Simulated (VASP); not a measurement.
# KRbHCl (P4/mmm) in VASP: a series of runs

Runs on KRbHCl. Level: PBEsol. Tasks: single point, relaxation of cell and atoms.

Everything below comes from runs of VASP 6.6.1. Logs are shortened: lines on timing, memory, paths and dates and some standing lists are left out, and cuts for length are marked.

### Step 1. The cell of the first run

Symmetry: P4/mmm, No. 123, tetragonal system. Conventional cell: a = 4.329 Å, b = 4.329 Å, c = 6.332 Å, α = 90.00°, β = 90.00°, γ = 90.00°. K (site symmetry 4/mmm) has 4 Cl at 3.06 Å and 2 H at 3.17 Å within 4.0 Å. Rb (site symmetry 4/mmm) has 4 H at 3.06 Å and 2 Cl at 3.17 Å within 4.0 Å. Within 4.0 Å of Cl (site symmetry 4/mmm) lie 4 K at 3.06 Å and 2 Rb at 3.17 Å. Within 4.0 Å of H (site symmetry 4/mmm) lie 4 Rb at 3.06 Å and 2 K at 3.17 Å.

### Step 2. Single point, PBEsol

The input, INCAR:

```
SYSTEM = KRbHCl
PREC = Accurate ; ENCUT = 520
EDIFF = 1E-6 ; ISMEAR = 0
SIGMA = 0.02 ; LREAL = .False.
LASPH = .True. ; NELM = 100
ALGO = Normal ; ISIF = 2
LWAVE = .False. ; LCHARG = .True.
GGA = PS ; LELF = .True.
LVHAR = .True. ; NBANDS = 21
```

The input, KPOINTS:

```
Automatic mesh
0
Gamma
  4 4 4
  0 0 0
```

The input, POSCAR:

```
KRbHCl
1.0
    4.3289922784      0.0000000000      0.0000000000
    0.0000000000      4.3289922784      0.0000000000
    0.0000000000      0.0000000000      6.3318784458
K Rb Cl H
1 1 1 1
Direct
    0.0000000000      0.0000000000      0.0000000000
    0.5000000000      0.5000000000      0.5000000000
    0.5000000000      0.5000000000      0.0000000000
    0.0000000000      0.0000000000      0.5000000000
```

Potentials or basis: VASP PAW PBE potentials, release 64 (K_sv, Rb_sv, Cl, H).

Command:

```console
> cat potpaw_PBE.64/K_sv/POTCAR potpaw_PBE.64/Rb_sv/POTCAR potpaw_PBE.64/Cl/POTCAR potpaw_PBE.64/H/POTCAR > POTCAR
> mpirun -np 1 vasp_std > vasp.out
```

OUTCAR:

```text
SYSTEM = KRbHCl
   PREC = Accurate
   ENCUT = 520
   EDIFF = 1E-6
   ISMEAR = 0
   LREAL = .False.
   LASPH = .True.
   NELM = 100
   ISIF = 2
   GGA = PS

 ion  position               nearest neighbor table
   1  0.000  0.000  0.000-   3 3.06   3 3.06   3 3.06   3 3.06   2 4.40   2 4.40   2 4.40   2 4.40
                             2 4.40   2 4.40   2 4.40   2 4.40
   2  0.500  0.500  0.500-   4 3.06   4 3.06   4 3.06   4 3.06   3 3.17   3 3.17   1 4.40   1 4.40
                             1 4.40   1 4.40   1 4.40   1 4.40   1 4.40   1 4.40
   3  0.500  0.500  0.000-   1 3.06   1 3.06   1 3.06   1 3.06   2 3.17   2 3.17
   4  0.000  0.000  0.500-   2 3.06   2 3.06   2 3.06   2 3.06

  LATTYP: Found a simple tetragonal cell.
 ALAT       =     4.3289922784
 C/A-ratio  =     1.4626679926

  Lattice vectors:

 A1 = (   4.3289922784,   0.0000000000,   0.0000000000)
 A2 = (   0.0000000000,   4.3289922784,   0.0000000000)
 A3 = (   0.0000000000,   0.0000000000,   6.3318784458)

Analysis of symmetry for initial positions (statically):
=====================================================================
 Subroutine PRICEL returns:
 Original cell was already a primitive cell.

 Routine SETGRP: Setting up the symmetry group for a
 simple tetragonal supercell.

 Subroutine GETGRP returns: Found 16 space group operations
 (whereof 16 operations were pure point group operations)
 out of a pool of 16 trial point group operations.

The static configuration has the point symmetry D_4h.

Analysis of symmetry for dynamics (positions and initial velocities):
=====================================================================
 Subroutine PRICEL returns:
 Original cell was already a primitive cell.

 Routine SETGRP: Setting up the symmetry group for a
 simple tetragonal supercell.

 Subroutine GETGRP returns: Found 16 space group operations
 (whereof 16 operations were pure point group operations)
 out of a pool of 16 trial point group operations.

The dynamic configuration has the point symmetry D_4h.

 Subroutine INISYM returns: Found 16 space group operations
 (whereof 16 operations are pure point group operations),
 and found     1 'primitive' translations

----------------------------------------------------------------------------------------

                                     Primitive cell

  volume of cell :     118.6605

  direct lattice vectors                    reciprocal lattice vectors
     4.328992278  0.000000000  0.000000000     0.231000643  0.000000000  0.000000000
     0.000000000  4.328992278  0.000000000     0.000000000  0.231000643  0.000000000
     0.000000000  0.000000000  6.331878446     0.000000000  0.000000000  0.157931017

  length of vectors
     4.328992278  4.328992278  6.331878446     0.231000643  0.231000643  0.157931017

  position of ions in fractional coordinates (direct lattice)
     0.000000000  0.000000000  0.000000000
     0.500000000  0.500000000  0.500000000
     0.500000000  0.500000000  0.000000000
     0.000000000  0.000000000  0.500000000

  ion indices of the primitive-cell ions
   primitive index   ion index
                 1           1
                 2           2
                 3           3
                 4           4

----------------------------------------------------------------------------------------

 KPOINTS: Automatic mesh

Automatic generation of k-mesh.
 Grid dimensions read from file:
 generate k-points for:    4    4    4

 Generating k-lattice:

  Cartesian coordinates                     Fractional coordinates (reciprocal lattice)
     0.057750161  0.000000000  0.000000000     0.250000000  0.000000000  0.000000000
     0.000000000  0.057750161  0.000000000     0.000000000  0.250000000  0.000000000
     0.000000000  0.000000000  0.039482754     0.000000000  0.000000000  0.250000000

  Length of vectors
     0.057750161  0.057750161  0.039482754

  Shift w.r.t. Gamma in fractional coordinates (k-lattice)
     0.000000000  0.000000000  0.000000000

 Subroutine IBZKPT returns following result:
 ===========================================

 Found     18 irreducible k-points:

 Following reciprocal coordinates:
            Coordinates               Weight
  0.000000  0.000000  0.000000      1.000000
  0.250000  0.000000  0.000000      4.000000
  0.500000  0.000000  0.000000      2.000000
  0.250000  0.250000  0.000000      4.000000
  0.500000  0.250000  0.000000      4.000000
  0.500000  0.500000  0.000000      1.000000
[... 10 lines left out ...]
  0.500000  0.250000  0.500000      4.000000
  0.500000  0.500000  0.500000      1.000000
   k-points           NKPTS =     18   k-points in BZ     NKDIM =     18   number of bands    NBANDS=     21
   number of dos      NEDOS =    301   number of ions     NIONS =      4
   total plane-waves  NPLWV =  49152
   dimension x,y,z NGX =    32 NGY =   32 NGZ =   48
   dimension x,y,z NGXF=    64 NGYF=   64 NGZF=   96
   ions per type =               1   1   1   1
   NGX,Y,Z   is equivalent  to a cutoff of  12.29, 12.29, 12.60 a.u.
   NGXF,Y,Z  is equivalent  to a cutoff of  24.58, 24.58, 25.21 a.u.
 SYSTEM =  KRbHCl
   PREC   = accura    normal or accurate (medium, high low for compatibility)
   ISTART =      0    job   : 0-new  1-cont  2-samecut
   ICHARG =      2    charge: 1-file 2-atom 10-const
   ISPIN  =      1    spin polarized calculation?
   LNONCOLLINEAR =      F non collinear calculations
   LSORBIT =      F    spin-orbit coupling
   LASPH  =      T    aspherical Exc in radial PAW
   ENCUT  =  520.0 eV  38.22 Ry    6.18 a.u.   8.05  8.05 11.77*2*pi/ulx,y,z
   NELM   =    100;   NELMIN=  2; NELMDL= -5     # of ELM steps
   EDIFF  = 0.1E-05   stopping-criterion for ELM
   LREAL  =      F    real-space projection
   EDIFFG = 0.1E-04   stopping-criterion for IOM
   NSW    =      0    number of steps for IOM
   IBRION =     -1    ionic relax: 0-MD 1-quasi-New 2-CG
   NFREE  =      0    steps in history (QN), initial steepest desc. (CG)
   ISIF   =      2    stress and relaxation
   ISYM   =      2    0-nonsym 1-usesym 2-fastsym
   POTIM  = 0.5000    time-step for ionic-motion
   TEBEG  =    0.0;   TEEND  =   0.0 temperature during run
   PSTRESS=    0.0 pullay stress
   NELECT =      26.0000    total number of electrons
   NUPDOWN=      -1.0000    fix difference up-down
   EMIN   =  10.00;   EMAX   =-10.00  energy-range for DOS
   EFERMI =   0.00;   METHOD = LEGACY
   ISMEAR =     0;   SIGMA  =   0.02  broadening in eV -4-tet -1-fermi 0-gaus
   EFERMI_NEDOS =   21; number of points for ismear=-14 and -15
   IALGO  =     38    algorithm
   IMIX   =      4    mixing-type and parameters
     AMIX     =   0.40;   BMIX     =  1.00
     AMIX_MAG =   1.60;   BMIX_MAG =  1.00
  volume/ion in A,a.u.               =      29.67       200.19
  Fermi-wavevector in a.u.,A,eV,Ry     =   0.986955  1.865074 13.253157  0.974080
  Thomas-Fermi vector in A             =   2.118373
   LORBIT       =      0    0 simple, 1 ext, 2 COOP (PROOUT), +10 PAW based schemes
   GGA     = PS    functional components
   LHFCALC =     F    Hartree Fock is set to
   AEXX    =    0.0000 exact exchange contribution
   IVDW    =     0    specifies the selected vdW correction
   LEPSILON=     F    determine dielectric tensor
   LRPA    =     F    only Hartree local field effects (RPA)
 non-spin polarized calculation
 Gauss-broadening in eV      SIGMA  =   0.02
  energy-cutoff  :      520.00
  volume of cell :      118.66
 maximum number of plane-waves:      3256
   NGX = 17   NGY = 17   NGZ = 23

 number of electron      26.0000001 magnetization

 Free energy of the ion-electron system (eV)
  ---------------------------------------------------
  ext. energy  EPLUGINS =         0.00000000
  ---------------------------------------------------
  free energy    TOTEN  =       -11.58607412 eV

  energy without entropy =      -11.58607412  energy(sigma->0) =      -11.58607412

 E-fermi :  -0.1362     XC(G=0):  -7.4179

 val. band max:       -0.3177618287   @ k =   0.5000   0.0000   0.5000
 cond. band min:       2.8567518312   @ k =   0.0000   0.0000   0.5000
 fundamental gap:      3.1745136599
 Fermi energy:        -0.1361901188

 k-point     1 :       0.0000    0.0000    0.0000
  band No.  band energies     occupation
      1     -29.8251      2.00000
      2     -26.3128      2.00000
      3     -14.9798      2.00000
      4     -13.3955      2.00000
      5     -13.3948      2.00000
      6     -13.3948      2.00000
[... 13 lines left out ...]
     20       6.4079      0.00000
     21       6.7503      0.00000

 k-point     2 :       0.2500    0.0000    0.0000
  band No.  band energies     occupation
      1     -29.8222      2.00000
      2     -26.3074      2.00000
      3     -15.0876      2.00000
      4     -13.3875      2.00000
      5     -13.3811      2.00000
      6     -13.2614      2.00000
[... 13 lines left out ...]
     20       6.8912      0.00000
     21       6.9091      0.00000

 k-point     3 :       0.5000    0.0000    0.0000
  band No.  band energies     occupation
      1     -29.8193      2.00000
      2     -26.3020      2.00000
      3     -15.1830      2.00000
      4     -13.3796      2.00000
      5     -13.3672      2.00000
      6     -13.1384      2.00000
[... 13 lines left out ...]
     20       7.2095      0.00000
     21       7.4240      0.00000

 k-point     4 :       0.2500    0.2500    0.0000
  band No.  band energies     occupation
      1     -29.8195      2.00000
      2     -26.3021      2.00000
      3     -15.0733      2.00000
      4     -13.4455      2.00000
      5     -13.3811      2.00000
      6     -13.2459      2.00000
[... 13 lines left out ...]
     20       7.0206      0.00000
     21       7.2838      0.00000

 k-point     5 :       0.5000    0.2500    0.0000
  band No.  band energies     occupation
      1     -29.8168      2.00000
      2     -26.2969      2.00000
      3     -15.0630      2.00000
      4     -13.4328      2.00000
      5     -13.3747      2.00000
      6     -13.3045      2.00000
[... 13 lines left out ...]
     20       7.3775      0.00000
     21       7.7787      0.00000

 k-point     6 :       0.5000    0.5000    0.0000
  band No.  band energies     occupation
      1     -29.8143      2.00000
      2     -26.2917      2.00000
      3     -14.9165      2.00000
      4     -13.4966      2.00000
      5     -13.4966      2.00000
      6     -13.3697      2.00000
[... 13 lines left out ...]
     20       7.2981      0.00000
     21       7.6501      0.00000

 k-point     7 :       0.0000    0.0000    0.2500
  band No.  band energies     occupation
      1     -29.8251      2.00000
      2     -26.3125      2.00000
      3     -15.0059      2.00000
      4     -13.3949      2.00000
      5     -13.3946      2.00000
      6     -13.3946      2.00000
[... 13 lines left out ...]
     20       6.6227      0.00000
     21       6.7875      0.00000
[... 147 lines left out ...]
      1     -29.8222      2.00000
      2     -26.3069      2.00000
      3     -15.1344      2.00000
      4     -13.3893      2.00000
      5     -13.3808      2.00000
      6     -13.2659      2.00000
[... 13 lines left out ...]
     20       7.2953      0.00000
     21       7.5931      0.00000

 k-point    15 :       0.5000    0.0000    0.5000
  band No.  band energies     occupation
      1     -29.8192      2.00000
      2     -26.3015      2.00000
      3     -15.2265      2.00000
      4     -13.3842      2.00000
      5     -13.3671      2.00000
      6     -13.1464      2.00000
[... 13 lines left out ...]
     20       7.6176      0.00000
     21       8.1679      0.00000

 k-point    16 :       0.2500    0.2500    0.5000
  band No.  band energies     occupation
      1     -29.8195      2.00000
      2     -26.3016      2.00000
      3     -15.1197      2.00000
      4     -13.4448      2.00000
      5     -13.3837      2.00000
      6     -13.2505      2.00000
[... 13 lines left out ...]
     20       7.4052      0.00000
     21       7.5248      0.00000

 k-point    17 :       0.5000    0.2500    0.5000
  band No.  band energies     occupation
      1     -29.8168      2.00000
      2     -26.2963      2.00000
      3     -15.1086      2.00000
      4     -13.4322      2.00000
      5     -13.3782      2.00000
      6     -13.3089      2.00000
[... 13 lines left out ...]
     20       7.6558      0.00000
     21       7.8664      0.00000

 k-point    18 :       0.5000    0.5000    0.5000
  band No.  band energies     occupation
      1     -29.8143      2.00000
      2     -26.2912      2.00000
      3     -14.9662      2.00000
      4     -13.4956      2.00000
      5     -13.4956      2.00000
      6     -13.3722      2.00000
[... 13 lines left out ...]
     20       7.5242      0.00000
     21       8.6424      0.00000

------------------------ aborting loop because EDIFF is reached ----------------------------------------

  FORCE on cell =-STRESS in cart. coord.  units (eV):
  Direction    XX          YY          ZZ          XY          YZ          ZX
  --------------------------------------------------------------------------------------
  -------------------------------------------------------------------------------------
  Total        0.0226382      0.0226382      0.0129520      0.0000000      0.0000000     -0.0000000
  in kB        0.3056648      0.3056648      0.1748803      0.0000000      0.0000000     -0.0000000
  external PRESSURE =       0.2620699 kB  Pullay stress =       0.0000000 kB

 VOLUME and BASIS-vectors are now :
 -----------------------------------------------------------------------------
  energy-cutoff  :      520.00
  volume of cell :      118.66
      direct lattice vectors                 reciprocal lattice vectors
     4.328992278  0.000000000  0.000000000     0.231000643  0.000000000  0.000000000
     0.000000000  4.328992278  0.000000000     0.000000000  0.231000643  0.000000000
     0.000000000  0.000000000  6.331878446     0.000000000  0.000000000  0.157931017

 POSITION                                       TOTAL-FORCE (eV/Angst)
 -----------------------------------------------------------------------------------
      0.00000      0.00000      0.00000         0.000000      0.000000      0.000000
      2.16450      2.16450      3.16594         0.000000      0.000000      0.000000
      2.16450      2.16450      0.00000         0.000000      0.000000      0.000000
      0.00000      0.00000      3.16594         0.000000      0.000000      0.000000
 -----------------------------------------------------------------------------------
    total drift:                                0.000000     -0.000000     -0.000000

  FREE ENERGIE OF THE ION-ELECTRON SYSTEM (eV)
  ---------------------------------------------------
  free  energy   TOTEN  =       -11.5860741228 eV

  energy  without entropy=      -11.5860741228  energy(sigma->0) =      -11.58607412
```

Wall time 52 s (1 thread of Intel Xeon 8259CL, shared host); peak memory 0.23 GiB.

What came out:

- Free energy: -11.5861 eV
- Pressure: 0.0 GPa
- Band gap on the k mesh: 3.17 eV (least direct gap 3.48 eV)

Caveat: the PAW data sets were made with another functional, which shifts forces and pressure a little. A k mesh can miss the band edges.

[end of part 1 of 2]
